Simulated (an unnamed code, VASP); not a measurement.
**HfS2: VASP beside the unnamed code**

Wanted: the spread between two codes on one cell, functional and k mesh. The cell is taken from a series of runs on this material, whose earlier steps may have relaxed, scaled, displaced or heated it; both programs get it as it stands.

Method: plane waves, with VASP 6.6.1 beside it; PBE, in the unnamed code.

### Step 1. Starting point

The cell holds 3 atoms: 1 Hf and 2 S. Its edges and angles: a = 3.798 Å, b = 3.689 Å, c = 29.504 Å, α = 90.0°, β = 90.0°, γ = 121.0°. Vacuum lies along c.

Coordinates:

```cif
data_structure
_symmetry_space_group_name_H-M 'P 1'
_symmetry_Int_Tables_number 1
_cell_length_a 3.7980
_cell_length_b 3.6890
_cell_length_c 29.5040
_cell_angle_alpha 90.000
_cell_angle_beta 90.000
_cell_angle_gamma 120.982
_cell_volume 354.40
loop_
_atom_site_label
_atom_site_type_symbol
_atom_site_fract_x
_atom_site_fract_y
_atom_site_fract_z
_atom_site_occupancy
Hf1 Hf 0.00000 0.00000 0.33894 1
S2 S 0.33595 0.67190 0.38683 1
S3 S 0.66405 0.32810 0.29105 1
```

### Step 2. VASP: zone-centre phonons, PBE, pair 1

Second derivatives magnify differences that forces hide, and they need a tight electronic threshold.

Lines of VASP's logs that name or quote its potential files are left out.

The input, INCAR:

```
SYSTEM = HfS2
PREC = Accurate
ENCUT = 500
EDIFF = 1E-08
NELM = 120
ISMEAR = 0
SIGMA = 0.01
LREAL = .FALSE.
ALGO = Normal
GGA = PE
NBANDS = 17
LASPH = .TRUE.
LORBIT = 11
LWAVE = .FALSE.
LCHARG = .FALSE.
ISIF = 2
IBRION = 8
GGA_COMPAT = .FALSE.
EFERMI = MIDGAP
NELMDL = -8
KPAR = 2
```

The input, POSCAR:

```
HfS2
1.0
    3.7980054098      0.0000000000      0.0000000000
   -1.8990027049      3.1626626621      0.0000000000
    0.0000000000      0.0000000000     29.5040000000
Hf S
1 2
Direct
    0.0000000000      0.0000000000      0.3389370933
    0.3359522449      0.6719044897      0.3868259685
    0.6640477552      0.3280955103      0.2910482181
```

The input, KPOINTS:

```
Automatic mesh
0
Gamma
9 9 1
0 0 0
```

The projector-augmented-wave data sets are Hf_pv and S (PBE family, release 64).

Launch:

```
$ mpirun -np 2 vasp_std
```

Numbers of over 12 decimals in the logs are rounded to 6 here.

The log of the run:

```text
[banner, memory and clock lines left out]
running    2 mpi-ranks, on    1 nodes
 distrk:  each k-point on    1 cores,    2 groups
 distr:  one band on    1 cores,    1 groups

 POSCAR found type information on POSCAR HfS
 POSCAR found :  2 types and       3 ions
 LDA part: xc-table for (Slater+PW92), standard interpolation
 POSCAR, INCAR and KPOINTS ok, starting setup
 FFT: planning ... GRIDC
 FFT: planning ... GRID_SOFT
 FFT: planning ... GRID
 WAVECAR not read
 entering main loop
       N       E                     dE             d eps       ncg     rms          rms(c)
DAV:   1     0.112408874665E+03    0.11241E+03   -0.90193E+03  1058   0.884E+02
DAV:   2    -0.902011192374E+01   -0.12143E+03   -0.11787E+03  1186   0.166E+02
DAV:   3    -0.246450022779E+02   -0.15625E+02   -0.15578E+02  1179   0.591E+01
DAV:   4    -0.249009541588E+02   -0.25595E+00   -0.25537E+00  1211   0.949E+00
DAV:   5    -0.249081394698E+02   -0.71853E-02   -0.71804E-02  1243   0.150E+00
DAV:   6    -0.249084573960E+02   -0.31793E-03   -0.31780E-03  1308   0.312E-01
DAV:   7    -0.249084714623E+02   -0.14066E-04   -0.14065E-04  1212   0.621E-02
DAV:   8    -0.249084721997E+02   -0.73742E-06   -0.73725E-06  1316   0.139E-02    0.454E+01
DAV:   9    -0.229783374580E+02    0.19301E+01   -0.55884E+00   998   0.110E+01    0.348E+01
DAV:  10    -0.230479784062E+02   -0.69641E-01   -0.26644E+00  1143   0.906E+00    0.816E+00
DAV:  11    -0.228746360414E+02    0.17334E+00   -0.81098E-01   975   0.476E+00    0.253E+00
DAV:  12    -0.228742256288E+02    0.41041E-03   -0.51307E-02  1254   0.140E+00    0.958E-01
DAV:  13    -0.228738752729E+02    0.35036E-03   -0.57638E-03  1137   0.381E-01    0.319E-01
DAV:  14    -0.228736713528E+02    0.20392E-03   -0.51995E-04  1258   0.125E-01    0.130E-01
[...]
DAV:  24    -0.228740960317E+02   -0.23318E-05   -0.29779E-08  1045   0.563E-04    0.260E-04
DAV:  25    -0.228740993811E+02   -0.33495E-05   -0.10423E-07  1048   0.711E-04    0.297E-04
DAV:  26    -0.228740997986E+02   -0.41745E-06   -0.20028E-09  1084   0.153E-04    0.232E-04
DAV:  27    -0.228741005103E+02   -0.71168E-06   -0.95802E-09   894   0.227E-04    0.669E-05
DAV:  28    -0.228741006083E+02   -0.98007E-07   -0.34650E-10  1051   0.791E-05    0.252E-05
DAV:  29    -0.228741006591E+02   -0.50871E-07    0.14565E-10   854   0.440E-05    0.605E-05
DAV:  30    -0.228741006775E+02   -0.18399E-07    0.20732E-10   844   0.298E-05    0.340E-05
DAV:  31    -0.228741006810E+02   -0.34493E-08    0.27614E-10   831   0.152E-05
   1 F= -.22874101E+02 E0= -.22874101E+02  d E =0.000000E+00
 Linear response reoptimize wavefunctions to high precision
DAV:   1    -0.228741006828E+02   -0.18435E-08    0.28465E-10   907   0.823E-06
DAV:   2    -0.228741006828E+02    0.72760E-10    0.28268E-10   584   0.254E-06
 Linear response DOF=           6
 Linear response progress:
  Degree of freedom:   1/  6
       N       E                     dE             d eps       ncg     rms          rms(c)
RMM:   1    -0.223869959112E+00   -0.22387E+00    0.36304E+00   949   0.119E+01
RMM:   2    -0.226536476037E+00   -0.26665E-02   -0.37779E-02  1316   0.128E+00    0.495E-01
RMM:   3    -0.225971116340E+00    0.56536E-03   -0.17090E-03  1741   0.213E-01    0.212E-01
RMM:   4    -0.225536338287E+00    0.43478E-03   -0.17967E-04  1809   0.786E-02    0.136E-01
RMM:   5    -0.225100926425E+00    0.43541E-03   -0.51226E-05  1705   0.499E-02    0.103E-02
RMM:   6    -0.225077305837E+00    0.23621E-04   -0.39874E-06  1817   0.116E-02    0.649E-03
RMM:   7    -0.225084618360E+00   -0.73125E-05   -0.11333E-06  1830   0.535E-03    0.524E-03
RMM:   8    -0.225078224422E+00    0.63939E-05    0.50183E-06  1848   0.218E-03    0.205E-03
RMM:   9    -0.225077246655E+00    0.97777E-06    0.23044E-06  1896   0.941E-04    0.259E-04
RMM:  10    -0.225077015504E+00    0.23115E-06    0.15615E-06  2080   0.407E-04    0.828E-05
RMM:  11    -0.225077057128E+00   -0.41623E-07    0.10763E-06  2001   0.250E-04    0.431E-05
RMM:  12    -0.225077005275E+00    0.51853E-07    0.34508E-07  2073   0.186E-04    0.428E-05
RMM:  13    -0.225076988911E+00    0.16364E-07    0.21804E-07  2017   0.156E-04    0.287E-05
[...]
first order change of Fermi-energy   0.19977E-02
 force on displaced ion       1 direction 2 :  -0.000  -3.329  -1.033
 Linear response progress:
  Degree of freedom:   3/  6
       N       E                     dE             d eps       ncg     rms          rms(c)
RMM:   1    -0.277814316957E+00   -0.27781E+00    0.35112E+00   958   0.116E+01
RMM:   2    -0.281363372980E+00   -0.35491E-02   -0.37694E-02  1327   0.129E+00    0.421E-01
RMM:   3    -0.280061396179E+00    0.13020E-02   -0.24756E-03  1693   0.249E-01    0.202E-01
RMM:   4    -0.279532934059E+00    0.52846E-03   -0.27265E-04  1805   0.886E-02    0.145E-01
RMM:   5    -0.279008173145E+00    0.52476E-03   -0.23845E-04  1709   0.833E-02    0.229E-02
RMM:   6    -0.279007267954E+00    0.90519E-06   -0.30012E-05  1925   0.226E-02    0.168E-02
RMM:   7    -0.279053133870E+00   -0.45866E-04   -0.55673E-06  1665   0.125E-02    0.861E-03
RMM:   8    -0.279050661031E+00    0.24728E-05   -0.87216E-07  1702   0.489E-03    0.441E-03
RMM:   9    -0.279052047315E+00   -0.13863E-05    0.18309E-06  1738   0.287E-03    0.161E-03
[...]
force on displaced ion       1 direction 3 :   0.000  -1.033 -15.445
 Linear response progress:
  Degree of freedom:   4/  6
       N       E                     dE             d eps       ncg     rms          rms(c)
RMM:   1    -0.104065999008E+00   -0.10407E+00    0.24735E-02  3490   0.191E+00
RMM:   2    -0.104251448947E+00   -0.18545E-03   -0.30894E-03  2352   0.337E-01    0.448E-01
RMM:   3    -0.104621747464E+00   -0.37030E-03   -0.46260E-04  2414   0.110E-01    0.268E-01
RMM:   4    -0.105335210246E+00   -0.71346E-03   -0.40505E-04  2378   0.973E-02    0.267E-02
RMM:   5    -0.105152243563E+00    0.18297E-03   -0.31140E-05  2475   0.276E-02    0.160E-02
RMM:   6    -0.105132674147E+00    0.19569E-04   -0.33386E-06  2556   0.891E-03    0.776E-03
RMM:   7    -0.105176417861E+00   -0.43744E-04   -0.15167E-06  2341   0.562E-03    0.267E-03
RMM:   8    -0.105167689975E+00    0.87279E-05   -0.12744E-07  2550   0.149E-03    0.182E-03
RMM:   9    -0.105166251772E+00    0.14382E-05   -0.40285E-07  2597   0.513E-04    0.118E-03
RMM:  10    -0.105160693101E+00    0.55587E-05   -0.77175E-08  2314   0.981E-04    0.553E-04
RMM:  11    -0.105160427111E+00    0.26599E-06   -0.33798E-07  2590   0.308E-04    0.109E-04
RMM:  12    -0.105160532041E+00   -0.10493E-06    0.28314E-08  2791   0.150E-04    0.815E-05
RMM:  13    -0.105160780225E+00   -0.24818E-06    0.98832E-08  2467   0.126E-04    0.250E-05
RMM:  14    -0.105160953562E+00   -0.17334E-06    0.25792E-07  2541   0.119E-04    0.130E-05
RMM:  15    -0.105160939139E+00    0.14422E-07    0.26168E-07  2708   0.101E-04    0.567E-06
RMM:  16    -0.105160917374E+00    0.21765E-07    0.15322E-07  2601   0.984E-05    0.128E-06
RMM:  17    -0.105160916553E+00    0.82072E-09    0.13405E-07  1880   0.967E-05    0.738E-07
RMM:  18    -0.105160916254E+00    0.29903E-09    0.15045E-07  1771   0.966E-05    0.879E-07
RMM:  19    -0.105160914558E+00    0.16961E-08    0.15073E-07  1842   0.967E-05    0.191E-07
RMM:  20    -0.105160913883E+00    0.67482E-09    0.15122E-07  1809   0.966E-05    0.324E-07
RMM:  21    -0.105160914488E+00   -0.60442E-09    0.15183E-07  1736   0.966E-05    0.200E-07
RMM:  22    -0.105160915816E+00   -0.13283E-08    0.15270E-07  1847   0.966E-05    0.119E-07
RMM:  23    -0.105160915712E+00    0.10379E-09    0.15372E-07  1742   0.965E-05    0.882E-08
 first order change of Fermi-energy  -0.39257E-03
 force on displaced ion       2 direction 1 :  -4.130   0.008  -0.001
 Linear response progress:
  Degree of freedom:   5/  6
       N       E                     dE             d eps       ncg     rms          rms(c)
RMM:   1    -0.103284338013E+00   -0.10328E+00    0.23388E-02  2114   0.192E+00
RMM:   2    -0.103485396213E+00   -0.20106E-03   -0.32508E-03  1443   0.343E-01    0.458E-01
RMM:   3    -0.103854952465E+00   -0.36956E-03   -0.44207E-04  1486   0.109E-01    0.275E-01
RMM:   4    -0.104556282648E+00   -0.70133E-03   -0.36797E-04  1437   0.949E-02    0.261E-02
RMM:   5    -0.104387319871E+00    0.16896E-03   -0.29440E-05  1506   0.264E-02    0.161E-02
RMM:   6    -0.104366283875E+00    0.21036E-04   -0.36425E-06  1579   0.884E-03    0.776E-03
RMM:   7    -0.104406568804E+00   -0.40285E-04   -0.11825E-06  1425   0.518E-03    0.275E-03
RMM:   8    -0.104400582531E+00    0.59863E-05   -0.22399E-07  1570   0.132E-03    0.198E-03
RMM:   9    -0.104398612203E+00    0.19703E-05   -0.42260E-07  1587   0.538E-04    0.126E-03
RMM:  10    -0.104394632782E+00    0.39794E-05   -0.28620E-07  1443   0.859E-04    0.587E-04
RMM:  11    -0.104394505727E+00    0.12706E-06   -0.11143E-06  1564   0.283E-04    0.135E-04
RMM:  12    -0.104394549769E+00   -0.44042E-07   -0.29052E-07  1685   0.161E-04    0.124E-04
RMM:  13    -0.104394560186E+00   -0.10417E-07   -0.12992E-07  1742   0.127E-04    0.123E-04
RMM:  14    -0.104394583987E+00   -0.23801E-07   -0.61917E-08  1588   0.120E-04    0.112E-04
[...]
RMM:  18    -0.104395448246E+00    0.21758E-06    0.43504E-08  1563   0.138E-04    0.113E-04
RMM:  19    -0.104395054825E+00    0.39342E-06   -0.20144E-07  2168   0.163E-04    0.314E-05
RMM:  20    -0.104395110287E+00   -0.55462E-07   -0.87019E-07  1715   0.127E-04    0.478E-05
RMM:  21    -0.104394947411E+00    0.16288E-06   -0.74193E-08  1685   0.132E-04    0.780E-06
RMM:  22    -0.104394909145E+00    0.38267E-07   -0.25116E-07  1666   0.124E-04    0.615E-06
RMM:  23    -0.104394943972E+00   -0.34827E-07   -0.14563E-07  1633   0.120E-04    0.545E-06
RMM:  24    -0.104394931843E+00    0.12129E-07   -0.40288E-08  1567   0.118E-04    0.404E-06
RMM:  25    -0.104394933877E+00   -0.20346E-08   -0.62663E-08  1437   0.117E-04    0.393E-06
 first order change of Fermi-energy  -0.56342E-01
 force on displaced ion       2 direction 2 :   0.000  -4.559  -0.460
 Linear response progress:
  Degree of freedom:   6/  6
       N       E                     dE             d eps       ncg     rms          rms(c)
RMM:   1    -0.142246119024E+00   -0.14225E+00    0.14797E-02  2117   0.187E+00
RMM:   2    -0.140616697031E+00    0.16294E-02   -0.30312E-03  1430   0.331E-01    0.505E-01
RMM:   3    -0.140642059635E+00   -0.25363E-04   -0.48379E-04  1478   0.998E-02    0.278E-01
RMM:   4    -0.140810051496E+00   -0.16799E-03   -0.17340E-04  1546   0.528E-02    0.472E-02
RMM:   5    -0.140761906097E+00    0.48145E-04   -0.10265E-05  1552   0.156E-02    0.154E-02
RMM:   6    -0.140704032695E+00    0.57873E-04   -0.34424E-06  1445   0.747E-03    0.371E-03
RMM:   7    -0.140713573669E+00   -0.95410E-05   -0.39283E-07  1494   0.241E-03    0.237E-03
RMM:   8    -0.140718175457E+00   -0.46018E-05   -0.34135E-07  1553   0.170E-03    0.726E-04
RMM:   9    -0.140712718213E+00    0.54572E-05   -0.87497E-08  1495   0.765E-04    0.696E-04
RMM:  10    -0.140710602206E+00    0.21160E-05   -0.10261E-07  1569   0.839E-04    0.325E-04
RMM:  11    -0.140711037137E+00   -0.43493E-06    0.29796E-07  1527   0.215E-04    0.189E-04
RMM:  12    -0.140710043342E+00    0.99379E-06    0.45981E-07  1647   0.534E-04    0.275E-04
RMM:  13    -0.140709618068E+00    0.42527E-06    0.27600E-07  1582   0.212E-04    0.166E-04
RMM:  14    -0.140709568612E+00    0.49455E-07    0.11063E-07  1639   0.154E-04    0.942E-05
RMM:  15    -0.140709425466E+00    0.14315E-06    0.19273E-07  1727   0.202E-04    0.454E-05
RMM:  16    -0.140709433004E+00   -0.75382E-08    0.53819E-08  1676   0.124E-04    0.273E-05
 first order change of Fermi-energy  -0.47284E+00
 force on displaced ion       2 direction 3 :   0.000  -0.449  -9.267
 Linear response finished
```

Parts of OUTCAR (step 2):

```text
ion  position               nearest neighbor table
   1  0.000  0.000  0.339-   3 2.55   2 2.55   3 2.58   2 2.58   3 2.58   2 2.58
   2  0.336  0.672  0.387-   1 2.55   1 2.58   1 2.58
   3  0.664  0.328  0.291-   1 2.55   1 2.58   1 2.58

  LATTYP: Found a base centered orthorhombic cell.
 ALAT       =     3.7980054098
 B/A-ratio  =     1.6654334688
 C/A-ratio  =     7.7682880398

 Subroutine GETGRP returns: Found  4 space group operations
 (whereof  2 operations were pure point group operations)

The static configuration has the point symmetry C_1h.
 The point group associated with its full space group is C_2h.

 Found     25 irreducible k-points:

   k-points           NKPTS =     25   k-points in BZ     NKDIM =     25   number of bands    NBANDS=     17

   dimension x,y,z NGX =    28 NGY =   28 NGZ =  216
   dimension x,y,z NGXF=    56 NGYF=   56 NGZF=  432

   ENCUT  =  500.0 eV  36.75 Ry    6.06 a.u.   6.92  6.73 53.79*2*pi/ulx,y,z

   NELECT =      22.0000    total number of electrons

 k-points in reciprocal lattice and weights: Automatic mesh
   0.00000000  0.00000000  0.00000000       0.012
   0.11111111 -0.00000000  0.00000000       0.049
   0.22222222  0.00000000  0.00000000       0.049
   0.33333333  0.00000000  0.00000000       0.049
   0.44444444  0.00000000  0.00000000       0.049
   0.00000000  0.11111111  0.00000000       0.025
   0.11111111  0.11111111  0.00000000       0.049
   0.22222222  0.11111111  0.00000000       0.049
   0.33333333  0.11111111  0.00000000       0.049
[...]
0.00000000  0.44444444  0.00000000       0.025
   0.11111111  0.44444444  0.00000000       0.025

 average (electrostatic) potential at core
       1 -47.2705       2 -94.9071       3 -94.9071

  Total       -2.4184538     -0.6903745     -0.2071545      0.0000000     -0.0096881      0.0000000
  in kB      -10.9334956     -3.1210877     -0.9365171      0.0000000     -0.0437984      0.0000000
  external PRESSURE =      -4.9970335 kB  Pullay stress =       0.0000000 kB

  energy-cutoff  :      500.00
  volume of cell :      354.40
      direct lattice vectors                 reciprocal lattice vectors
     3.798005410  0.000000000  0.000000000     0.263296097  0.158094635  0.000000000
    -1.899002705  3.162662662  0.000000000     0.000000000  0.316189271  0.000000000
     0.000000000  0.000000000 29.504000000     0.000000000  0.000000000  0.033893709

 POSITION                                       TOTAL-FORCE (eV/Angst)
 -----------------------------------------------------------------------------------
      0.00000      0.00000     10.00000         0.000000      0.000000      0.000000
      0.00000      2.12501     11.41291        -0.000000     -0.003358     -0.065396
      1.89900      1.03766      8.58709         0.000000      0.003358      0.065396
 -----------------------------------------------------------------------------------
    total drift:                               -0.000000      0.000000      0.000001

 Eigenvectors and eigenvalues of the dynamical matrix
 ----------------------------------------------------

   1 f  =    9.094644 THz    57.143335 2PiTHz  303.364677 cm-1    37.612409 meV
             X         Y         Z           dx          dy          dz
      0.000000  0.000000 10.000000    -0.000000   -0.000000   -0.000000
      0.000000  2.125007 11.412913    -0.000000   -0.079539   -0.702619
      1.899003  1.037655  8.587087     0.000000    0.079539    0.702619

   2 f  =    8.971579 THz    56.370091 2PiTHz  299.259649 cm-1    37.103451 meV
             X         Y         Z           dx          dy          dz
      0.000000  0.000000 10.000000    -0.000000    0.043471    0.512199
      0.000000  2.125007 11.412913    -0.000000   -0.051807   -0.604316
      1.899003  1.037655  8.587087     0.000000   -0.051807   -0.604316

   3 f  =    7.507674 THz    47.172107 2PiTHz  250.429051 cm-1    31.049231 meV
             X         Y         Z           dx          dy          dz
      0.000000  0.000000 10.000000     0.000000    0.000000    0.000000
      0.000000  2.125007 11.412913     0.000000    0.702619   -0.079539
      1.899003  1.037655  8.587087    -0.000000   -0.702619    0.079539

   4 f  =    7.289168 THz    45.799196 2PiTHz  243.140489 cm-1    30.145565 meV
             X         Y         Z           dx          dy          dz
      0.000000  0.000000 10.000000     0.000000    0.000000    0.000000
      0.000000  2.125007 11.412913     0.707107   -0.000000   -0.000000
      1.899003  1.037655  8.587087    -0.707107    0.000000   -0.000000

   5 f  =    4.109983 THz    25.823782 2PiTHz  137.094262 cm-1    16.997515 meV
             X         Y         Z           dx          dy          dz
      0.000000  0.000000 10.000000     0.000000    0.510725   -0.043709
      0.000000  2.125007 11.412913    -0.000000   -0.604939    0.051706
      1.899003  1.037655  8.587087    -0.000000   -0.604939    0.051706

   6 f  =    3.654046 THz    22.959046 2PiTHz  121.885846 cm-1    15.111912 meV
             X         Y         Z           dx          dy          dz
      0.000000  0.000000 10.000000    -0.514371    0.000000    0.000000
      0.000000  2.125007 11.412913     0.606392   -0.000000    0.000000
      1.899003  1.037655  8.587087     0.606392   -0.000000    0.000000

   7 f/i=    0.000762 THz     0.004788 2PiTHz    0.025419 cm-1     0.003152 meV
             X         Y         Z           dx          dy          dz
      0.000000  0.000000 10.000000     0.000000    0.012884    0.857658
      0.000000  2.125007 11.412913     0.000000    0.005520    0.363452
      1.899003  1.037655  8.587087     0.000000    0.005520    0.363452

   8 f/i=    0.001031 THz     0.006475 2PiTHz    0.034375 cm-1     0.004262 meV
             X         Y         Z           dx          dy          dz
      0.000000  0.000000 10.000000     0.857568   -0.000000   -0.000000
      0.000000  2.125007 11.412913     0.363715   -0.000000   -0.000000
      1.899003  1.037655  8.587087     0.363715   -0.000000   -0.000000

   9 f/i=    0.008111 THz     0.050960 2PiTHz    0.270539 cm-1     0.033543 meV
             X         Y         Z           dx          dy          dz
      0.000000  0.000000 10.000000     0.000000    0.858547   -0.012804
      0.000000  2.125007 11.412913     0.000000    0.362401   -0.005614
      1.899003  1.037655  8.587087     0.000000    0.362401   -0.005614

 ELASTIC MODULI CONTR FROM IONIC RELAXATION (kBar)
 Direction    XX          YY          ZZ          XY          YZ          ZX
 --------------------------------------------------------------------------------
 XX         -81.7387    -61.6488   -119.1065      0.0000     33.1275     -0.0000
 YY         -61.6488    -92.7559   -122.7451      0.0000    -52.9378     -0.0000
 ZZ        -119.1065   -122.7451   -196.9745      0.0000     -7.1691     -0.0000
 XY           0.0000      0.0000      0.0000     -8.1144     -0.0000     30.5228
 YZ          33.1275    -52.9378     -7.1691     -0.0000   -144.6866      0.0000
 ZX          -0.0000     -0.0000     -0.0000     30.5228      0.0000   -114.8138
 --------------------------------------------------------------------------------
```

Harder data sets than Hf_pv exist (the GW ones), and pressures, volumes and forces can shift noticeably with them.

(Continued in part 2 of 3.)

[Lines on the potential files, build, host, timing and source positions are cut from VASP's logs without a mark.]

[Logs are printed without paths, hosts, clocks, repeated set-up lines and the standing remarks that a program may print on its own settings, such as how far it seeks lower states.]

[Hosts, paths, dates, database ids (printed as entryN), source tags and the programs' standing remarks are cut or masked in the printed files.]

[VASP runs that did not converge can be left out without a line of their own.]
